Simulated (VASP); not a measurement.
A VASP calculation is set up with these files.

**POSCAR**
```
KF
1
    0.0000000000     2.7103066905     2.7645128244
    2.7103066905     0.0000000000     2.7645128244
    2.7103066905     2.7103066905     0.0000000000
K F
1 1
Direct
  0.0000000000   0.0000000000   0.0000000000
  0.5000000000   0.5000000000   0.5000000000
```

### KPOINTS
```
Automatic
0
gamma
 8 8 8
0 0 0
```

INCAR:
```
ALGO=Normal
EDIFF=1E-7
ENCUT=600
GGA=PE
ISIF=2
ISMEAR=0
LASPH=T
LCHARG=F
LREAL=F
LWAVE=F
NELM=100
PREC=Accurate
SIGMA=0.05
SYSTEM=KF
```

POTCAR, in this order: K_sv F (PBE.64 set). Program: vasp_std.

**Question.** Write an equivalent input for the unnamed code.

**Answer.** One equivalent input (not run):
Unnamed-code input:
```yaml
crystal:
  lattice:
    - [0.0000000, 2.7103067, 2.7645128]
    - [2.7103067, 0.0000000, 2.7645128]
    - [2.7103067, 2.7103067, 0.0000000]
  atoms:
    - { symbol: K, position: [0.0000000, 0.0000000, 0.0000000] }
    - { symbol: F, position: [0.5000000, 0.5000000, 0.5000000] }
kpoints:
  mp_grid: { grid: [8, 8, 8] }
hamiltonian:
  xc: pbe
  pseudopotentials: { kind: paw }
scf:
  occupations: { method: gaussian, width: 0.05 }
  max_iter: 100
output: { forces: true, stress: true, eigenvalues: true }
```
What does not carry over: each code has its own PAW files, so the cut-off isn't converted (ENCUT is set for VASP's; basis.ecutwfc is left out, and the unnamed code then takes the one that its files recommend); the unnamed code stops its SCF on the density residual and VASP on the energy change (EDIFF).

The compound is KF in the rock salt structure. This cell was strained or had an atom moved on purpose.
